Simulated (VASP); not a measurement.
# AcN (P-6m2) in VASP: further runs

Runs on AcN. Level: PBE. Tasks: single point.

Program: VASP 6.6.1. These are calculated values, not measurements. Logs are shortened: lines on timing, memory, paths and dates and some standing lists are left out, and cuts for length are marked.

### Step 1. The cell of the first run

It takes space group P-6m2 (No. 187, hexagonal). Conventional cell: a = 3.714 Å, b = 3.714 Å, c = 3.625 Å, α = 90.00°, β = 90.00°, γ = 120.00°. Within 3.8 Å of Ac (site symmetry -6m2) lie 6 N at 2.81 Å and 8 Ac at 3.62 to 3.71 Å. Within 3.8 Å of N (site symmetry -6m2) lie 6 Ac at 2.81 Å and 8 N at 3.62 to 3.71 Å.

### Step 2. Single point, PBE

File INCAR:

```
PREC = Accurate
ENCUT = 520
EDIFF = 1E-7
ISMEAR = 0
SIGMA = 0.05
LREAL = F
LASPH = T
NELM = 100
ALGO = Normal
ISIF = 2
LWAVE = F
LCHARG = F
GGA = PE
NBANDS = 15
```

File KPOINTS:

```
regular mesh
0
Gamma
  6 6 6
```

File POSCAR:

```
AcN
1.0
    3.7143009976      0.0000000000      0.0000000000
   -1.8571504989      3.2166790212      0.0000000000
    0.0000000000      0.0000000000      3.6249737520
Ac N
1 1
Direct
    0.0000000000      0.0000000000      0.0000000000
    0.6666666667      0.3333333333      0.5000000000
```

Potentials or basis: VASP PAW PBE potentials, release 64 (Ac, N).

On the command line:

```sh
$ cat potpaw_PBE.64/Ac/POTCAR potpaw_PBE.64/N/POTCAR > POTCAR
$ mpirun -np 1 vasp_std > vasp.out
```

OUTCAR:

```text
PREC = Accurate
   ENCUT = 520
   EDIFF = 1E-7
   ISMEAR = 0
   LREAL = F
   LASPH = T
   NELM = 100
   ISIF = 2
   GGA = PE

 ion  position               nearest neighbor table
   1  0.000  0.000  0.000-
   2  0.667  0.333  0.500-

  LATTYP: Found a hexagonal cell.
 ALAT       =     3.7143009976
 C/A-ratio  =     0.9759504559

  Lattice vectors:

 A1 = (   3.7143009976,   0.0000000000,   0.0000000000)
 A2 = (  -1.8571504989,   3.2166790212,   0.0000000000)
 A3 = (   0.0000000000,   0.0000000000,   3.6249737520)

Analysis of symmetry for initial positions (statically):
=====================================================================
 Subroutine PRICEL returns:
 Original cell was already a primitive cell.

 Routine SETGRP: Setting up the symmetry group for a
 hexagonal supercell.

 Subroutine GETGRP returns: Found 12 space group operations
 (whereof 12 operations were pure point group operations)
 out of a pool of 24 trial point group operations.

The static configuration has the point symmetry D_3h.

Analysis of symmetry for dynamics (positions and initial velocities):
=====================================================================
 Subroutine PRICEL returns:
 Original cell was already a primitive cell.

 Routine SETGRP: Setting up the symmetry group for a
 hexagonal supercell.

 Subroutine GETGRP returns: Found 12 space group operations
 (whereof 12 operations were pure point group operations)
 out of a pool of 24 trial point group operations.

The dynamic configuration has the point symmetry D_3h.

 Subroutine INISYM returns: Found 12 space group operations
 (whereof 12 operations are pure point group operations),
 and found     1 'primitive' translations

----------------------------------------------------------------------------------------

                                     Primitive cell

  volume of cell :      43.3101

  direct lattice vectors                    reciprocal lattice vectors
     3.714300998  0.000000000  0.000000000     0.269229661  0.155439818  0.000000000
    -1.857150499  3.216679021  0.000000000     0.000000000  0.310879635  0.000000000
     0.000000000  0.000000000  3.624973752     0.000000000  0.000000000  0.275864066

  length of vectors
     3.714300998  3.714300998  3.624973752     0.310879635  0.310879635  0.275864066

  position of ions in fractional coordinates (direct lattice)
     0.000000000  0.000000000  0.000000000
     0.666666667  0.333333333  0.500000000

  ion indices of the primitive-cell ions
   primitive index   ion index
                 1           1
                 2           2

----------------------------------------------------------------------------------------

 KPOINTS: regular mesh

Automatic generation of k-mesh.
 Grid dimensions read from file:
 generate k-points for:    6    6    6

 Generating k-lattice:

  Cartesian coordinates                     Fractional coordinates (reciprocal lattice)
     0.044871610  0.025906636  0.000000000     0.166666667 -0.000000000  0.000000000
     0.000000000  0.051813272  0.000000000     0.000000000  0.166666667  0.000000000
     0.000000000  0.000000000  0.045977344     0.000000000  0.000000000  0.166666667

  Length of vectors
     0.051813272  0.051813272  0.045977344

  Shift w.r.t. Gamma in fractional coordinates (k-lattice)
     0.000000000  0.000000000  0.000000000

 Subroutine IBZKPT returns following result:
 ===========================================

 Found     28 irreducible k-points:

 Following reciprocal coordinates:
            Coordinates               Weight
  0.000000  0.000000  0.000000      1.000000
  0.166667  0.000000  0.000000      6.000000
  0.333333  0.000000  0.000000      6.000000
  0.500000  0.000000  0.000000      3.000000
  0.166667  0.166667  0.000000      6.000000
  0.333333  0.166667  0.000000     12.000000
[... 16 lines left out ...]
  0.166667  0.000000  0.500000      6.000000
  0.333333  0.000000  0.500000      6.000000
 [... further k-points ...]
   k-points           NKPTS =     28   k-points in BZ     NKDIM =     28   number of bands    NBANDS=     15
   number of dos      NEDOS =    301   number of ions     NIONS =      2
   total plane-waves  NPLWV =  21952
   dimension x,y,z NGX =    28 NGY =   28 NGZ =   28
   dimension x,y,z NGXF=    56 NGYF=   56 NGZF=   56
   ions per type =               1   1
   NGX,Y,Z   is equivalent  to a cutoff of  12.53, 12.53, 12.84 a.u.
   NGXF,Y,Z  is equivalent  to a cutoff of  25.06, 25.06, 25.68 a.u.
 SYSTEM =  unknown system
   PREC   = accura    normal or accurate (medium, high low for compatibility)
   ISTART =      0    job   : 0-new  1-cont  2-samecut
   ICHARG =      2    charge: 1-file 2-atom 10-const
   ISPIN  =      1    spin polarized calculation?
   LNONCOLLINEAR =      F non collinear calculations
   LSORBIT =      F    spin-orbit coupling
   LASPH  =      T    aspherical Exc in radial PAW
   ENCUT  =  520.0 eV  38.22 Ry    6.18 a.u.   6.91  6.91  6.74*2*pi/ulx,y,z
   NELM   =    100;   NELMIN=  2; NELMDL= -5     # of ELM steps
   EDIFF  = 0.1E-06   stopping-criterion for ELM
   LREAL  =      F    real-space projection
   EDIFFG = 0.1E-05   stopping-criterion for IOM
   NSW    =      0    number of steps for IOM
   IBRION =     -1    ionic relax: 0-MD 1-quasi-New 2-CG
   NFREE  =      0    steps in history (QN), initial steepest desc. (CG)
   ISIF   =      2    stress and relaxation
   ISYM   =      2    0-nonsym 1-usesym 2-fastsym
   POTIM  = 0.5000    time-step for ionic-motion
   TEBEG  =    0.0;   TEEND  =   0.0 temperature during run
   PSTRESS=    0.0 pullay stress
   NELECT =      16.0000    total number of electrons
   NUPDOWN=      -1.0000    fix difference up-down
   EMIN   =  10.00;   EMAX   =-10.00  energy-range for DOS
   EFERMI =   0.00;   METHOD = LEGACY
   ISMEAR =     0;   SIGMA  =   0.05  broadening in eV -4-tet -1-fermi 0-gaus
   EFERMI_NEDOS =   21; number of points for ismear=-14 and -15
   IALGO  =     38    algorithm
   IMIX   =      4    mixing-type and parameters
     AMIX     =   0.40;   BMIX     =  1.00
     AMIX_MAG =   1.60;   BMIX_MAG =  1.00
  volume/ion in A,a.u.               =      21.66       146.14
  Fermi-wavevector in a.u.,A,eV,Ry     =   1.174676  2.219817 18.774200  1.379865
  Thomas-Fermi vector in A             =   2.311070
   LORBIT       =      0    0 simple, 1 ext, 2 COOP (PROOUT), +10 PAW based schemes
   GGA     = PE    functional components
   LHFCALC =     F    Hartree Fock is set to
   AEXX    =    0.0000 exact exchange contribution
   IVDW    =     0    specifies the selected vdW correction
   LEPSILON=     F    determine dielectric tensor
   LRPA    =     F    only Hartree local field effects (RPA)
 non-spin polarized calculation
 Gauss-broadening in eV      SIGMA  =   0.05
  energy-cutoff  :      520.00
  volume of cell :       43.31
 maximum number of plane-waves:      1177
 NGX is ok and might be reduce to    28
   NGX = 13   NGY = 13   NGZ = 13

 number of electron      16.0000000 magnetization

 Free energy of the ion-electron system (eV)
  ---------------------------------------------------
  ext. energy  EPLUGINS =         0.00000000
  ---------------------------------------------------
  free energy    TOTEN  =       -13.87904436 eV

  energy without entropy =      -13.87876258  energy(sigma->0) =      -13.87890347

 E-fermi :   6.8307     XC(G=0): -10.4787

 val. band max:        6.4492451777   @ k =   0.0000   0.0000   0.0000
 cond. band min:       6.8317396236   @ k =   0.3333   0.3333   0.5000
 fundamental gap:      0.3824944459
 Fermi energy:         6.8307227701

 k-point     1 :       0.0000    0.0000    0.0000
  band No.  band energies     occupation
      1     -27.9441      2.00000
      2      -7.0436      2.00000
      3      -6.9707      2.00000
      4      -6.9707      2.00000
      5      -5.5573      2.00000
      6       5.5478      2.00000
      7       5.5478      2.00000
      8       6.2316      2.00000
      9       6.4492      2.00000
     10       8.1826      0.00000
     11      11.2378      0.00000
     12      11.2378      0.00000
     13      11.8661      0.00000
     14      12.8072      0.00000
     15      12.8072      0.00000

 k-point     2 :       0.1667    0.0000    0.0000
  band No.  band energies     occupation
      1     -27.9050      2.00000
      2      -7.8406      2.00000
      3      -7.0946      2.00000
      4      -6.9624      2.00000
      5      -4.9556      2.00000
      6       4.7431      2.00000
      7       5.7962      2.00000
      8       6.0830      2.00000
      9       7.0266      0.00000
     10       9.3194      0.00000
     11      10.2462      0.00000
     12      11.2221      0.00000
     13      12.4928      0.00000
     14      12.6509      0.00000
     15      12.8930      0.00000

 k-point     3 :       0.3333    0.0000    0.0000
  band No.  band energies     occupation
      1     -27.8255      2.00000
      2      -8.9126      2.00000
      3      -7.3290      2.00000
      4      -6.7931      2.00000
      5      -4.3945      2.00000
      6       4.1009      2.00000
      7       5.4152      2.00000
      8       6.1877      2.00000
      9       7.3586      0.00000
     10       9.9905      0.00000
     11      11.5493      0.00000
     12      11.8142      0.00000
     13      11.8625      0.00000
     14      12.9156      0.00000
     15      13.1390      0.00000
[... 343 lines left out ...]
 k-point    23 :       0.1667    0.0000    0.5000
  band No.  band energies     occupation
      1     -27.8036      2.00000
      2      -9.1531      2.00000
      3      -7.3340      2.00000
      4      -6.9057      2.00000
      5      -3.8045      2.00000
      6       3.7955      2.00000
      7       5.5059      2.00000
      8       5.6570      2.00000
      9       8.0023      0.00000
     10      10.3527      0.00000
     11      10.4540      0.00000
     12      11.3008      0.00000
     13      11.9524      0.00000
     14      12.1019      0.00000
     15      12.8744      0.00000

 k-point    24 :       0.3333    0.0000    0.5000
  band No.  band energies     occupation
      1     -27.7281      2.00000
      2      -8.6609      2.00000
      3      -8.2391      2.00000
      4      -7.1161      2.00000
      5      -4.6097      2.00000
      6       4.3285      2.00000
      7       5.1381      2.00000
      8       5.2863      2.00000
      9       8.6090      0.00000
     10      10.4379      0.00000
     11      11.5070      0.00000
     12      12.3939      0.00000
     13      12.4801      0.00000
     14      12.7395      0.00000
     15      13.2528      0.00000

 [... further k-points ...]
[... 5 lines left out ...]
  --------------------------------------------------------------------------------------
  -------------------------------------------------------------------------------------
  Total       -0.1413683     -0.1413683     -5.2514695      0.0000000     -0.0000000      0.0000000
  in kB       -5.2296538     -5.2296538   -194.2682126      0.0000000     -0.0000000      0.0000000
  external PRESSURE =     -68.2425068 kB  Pullay stress =       0.0000000 kB

 VOLUME and BASIS-vectors are now :
 -----------------------------------------------------------------------------
  energy-cutoff  :      520.00
  volume of cell :       43.31
      direct lattice vectors                 reciprocal lattice vectors
     3.714300998  0.000000000  0.000000000     0.269229661  0.155439818  0.000000000
    -1.857150499  3.216679021  0.000000000     0.000000000  0.310879635  0.000000000
     0.000000000  0.000000000  3.624973752     0.000000000  0.000000000  0.275864066

 POSITION                                       TOTAL-FORCE (eV/Angst)
 -----------------------------------------------------------------------------------
      0.00000      0.00000      0.00000        -0.000000     -0.000000      0.000000
      1.85715      1.07223      1.81249         0.000000      0.000000      0.000000
 -----------------------------------------------------------------------------------
    total drift:                               -0.000000      0.000000      0.000000

  FREE ENERGIE OF THE ION-ELECTRON SYSTEM (eV)
  ---------------------------------------------------
  free  energy   TOTEN  =       -13.8790443607 eV

  energy  without entropy=      -13.8787625776  energy(sigma->0) =      -13.87890347
```

It took 23 s on 1 thread of Intel Xeon Platinum 8375C at 2.90GHz (Ice Lake), shared host; peak memory 0.17 GiB.

Results:

```yaml
Free_energy: -13.8790 eV
Pressure: -6.8 GPa
Band_gap_on_the_k_mesh: zero (bands 8 and 9 overlap by 0.38 eV)
```

Stress tensor (GPa, compression positive):
```
 -0.52   0.00   0.00
  0.00  -0.52   0.00
  0.00   0.00 -19.43
```

Levels at points of the mesh, in eV from the Fermi level:
| k point | band 6 | band 7 | band 8 | band 9 | band 10 | band 11 |
| --- | --- | --- | --- | --- | --- | --- |
| (0.00, 0.00, 0.00) | -1.28 | -1.28 | -0.60 | -0.38 | 1.35 | 4.41 |
| (0.50, 0.00, 0.00) | -2.87 | -1.73 | -0.50 | 0.09 | 4.34 | 4.73 |
| (0.00, 0.00, 0.50) | -3.71 | -1.11 | -1.11 | 2.01 | 2.96 | 2.96 |
| (0.50, 0.00, 0.50) | -2.55 | -1.85 | -1.79 | 2.63 | 3.99 | 5.21 |

Caveat: spin-orbit coupling is left out, which moves the levels of the heavy elements.

### Step 3. Single point, PBE

This run uses another cell than the first one, of 20.12 Å³/atom.

File INCAR:

```
SYSTEM = AcN
ALGO = Normal ; EDIFF = 1E-6
ENCUT = 520 ; GGA = PE
ISIF = 2 ; ISMEAR = 0
LASPH = .True. ; LCHARG = .True.
LELF = .True. ; LREAL = .False.
LVHAR = .True. ; LWAVE = .False.
NBANDS = 15 ; NELM = 100
PREC = Accurate ; SIGMA = 0.05
```

File KPOINTS:

```
k-points
0
Gamma
  10 10 10
  0 0 0
```

File POSCAR:

```
AcN
1.0
    3.7080015006      0.0000000000      0.0000000000
   -1.8540007503      3.2112234968      0.0000000000
    0.0000000000      0.0000000000      3.3801679427
Ac N
1 1
Direct
    0.0000000000      0.0000000000      0.0000000000
    0.6666666667      0.3333333333      0.5000000000
```

Potentials or basis: VASP PAW PBE potentials, release 64 (Ac, N).

On the command line:

```sh
$ cat potpaw_PBE.64/Ac/POTCAR potpaw_PBE.64/N/POTCAR > POTCAR
$ mpirun -np 1 vasp_std > vasp.out
```

OUTCAR:

```text
SYSTEM = AcN
   EDIFF = 1E-6
   ENCUT = 520
   GGA = PE
   ISIF = 2
   ISMEAR = 0
   LASPH = .True.
   LREAL = .False.
   NELM = 100
   PREC = Accurate

 ion  position               nearest neighbor table
   1  0.000  0.000  0.000-   2 2.73   2 2.73   2 2.73   2 2.73   2 2.73   2 2.73
   2  0.667  0.333  0.500-   1 2.73   1 2.73   1 2.73   1 2.73   1 2.73   1 2.73

  LATTYP: Found a hexagonal cell.
 ALAT       =     3.7080015006
 C/A-ratio  =     0.9115875336

  Lattice vectors:

 A1 = (   3.7080015006,   0.0000000000,   0.0000000000)
 A2 = (  -1.8540007503,   3.2112234968,   0.0000000000)
[... 610 lines left out ...]
     11      12.2954      0.00000
     12      12.7540      0.00000
     13      13.0828      0.00000
     14      14.2618      0.00000
     15      14.4911      0.00000

 [... further k-points ...]
[... 5 lines left out ...]
  --------------------------------------------------------------------------------------
  -------------------------------------------------------------------------------------
  Total       -0.0163088     -0.0163088     -0.0078648      0.0000000     -0.0000000      0.0000000
  in kB       -0.6492063     -0.6492063     -0.3130778      0.0000000     -0.0000000      0.0000000
  external PRESSURE =      -0.5371635 kB  Pullay stress =       0.0000000 kB

 VOLUME and BASIS-vectors are now :
 -----------------------------------------------------------------------------
  energy-cutoff  :      520.00
  volume of cell :       40.25
      direct lattice vectors                 reciprocal lattice vectors
     3.708001501  0.000000000  0.000000000     0.269687054  0.155703893  0.000000000
    -1.854000750  3.211223497  0.000000000     0.000000000  0.311407786  0.000000000
     0.000000000  0.000000000  3.380167943     0.000000000  0.000000000  0.295843289

 POSITION                                       TOTAL-FORCE (eV/Angst)
 -----------------------------------------------------------------------------------
      0.00000      0.00000      0.00000        -0.000000      0.000000      0.000000
      1.85400      1.07041      1.69008         0.000000      0.000000      0.000000
 -----------------------------------------------------------------------------------
    total drift:                               -0.000000      0.000000      0.000000

  FREE ENERGIE OF THE ION-ELECTRON SYSTEM (eV)
  ---------------------------------------------------
  free  energy   TOTEN  =       -14.0635190590 eV

  energy  without entropy=      -14.0633573541  energy(sigma->0) =      -14.06343821
```

OSZICAR:

```text
N       E                     dE             d eps       ncg     rms          rms(c)
DAV:   1     0.135570964844E+03    0.13557E+03   -0.66716E+03  2520   0.102E+03
DAV:   2    -0.151296829617E+01   -0.13708E+03   -0.12868E+03  2864   0.248E+02
DAV:   3    -0.164501303005E+02   -0.14937E+02   -0.14041E+02  4216   0.834E+01
DAV:   4    -0.169892382419E+02   -0.53911E+00   -0.53814E+00  3621   0.167E+01
DAV:   5    -0.170051647215E+02   -0.15926E-01   -0.15923E-01  4117   0.221E+00    0.169E+01
DAV:   6    -0.141352318167E+02    0.28699E+01   -0.14828E+01  3730   0.235E+01    0.143E+01
DAV:   7    -0.141030590424E+02    0.32173E-01   -0.24779E+00  3675   0.122E+01    0.883E+00
DAV:   8    -0.141185795712E+02   -0.15521E-01   -0.69075E-01  3665   0.474E+00    0.158E+00
DAV:   9    -0.140618096109E+02    0.56770E-01   -0.25174E-01  4009   0.323E+00    0.375E-01
DAV:  10    -0.140647228574E+02   -0.29132E-02   -0.18966E-02  3338   0.990E-01    0.229E-01
DAV:  11    -0.140635092352E+02    0.12136E-02   -0.47392E-03  4312   0.438E-01    0.542E-02
DAV:  12    -0.140635594740E+02   -0.50239E-04   -0.55235E-04  3183   0.143E-01    0.632E-02
DAV:  13    -0.140635226313E+02    0.36843E-04   -0.92141E-05  4238   0.733E-02    0.265E-02
DAV:  14    -0.140635191967E+02    0.34346E-05   -0.16833E-05  3617   0.257E-02    0.109E-02
DAV:  15    -0.140635190590E+02    0.13770E-06   -0.41808E-06  3692   0.135E-02
   1 F= -.14063519E+02 E0= -.14063438E+02  d E =-.161705E-03
```

Run time: 54 s. Hardware: 1 thread of Intel Xeon Platinum 8375C at 2.90GHz (Ice Lake), shared host; peak memory 0.21 GiB.

Results:

- Free energy: -14.0635 eV
- Pressure: -0.1 GPa
- Band gap on the k mesh: zero (bands 8 and 9 overlap by 0.13 eV)

Caveat: spin-orbit coupling is left out, which moves the levels of the heavy elements.
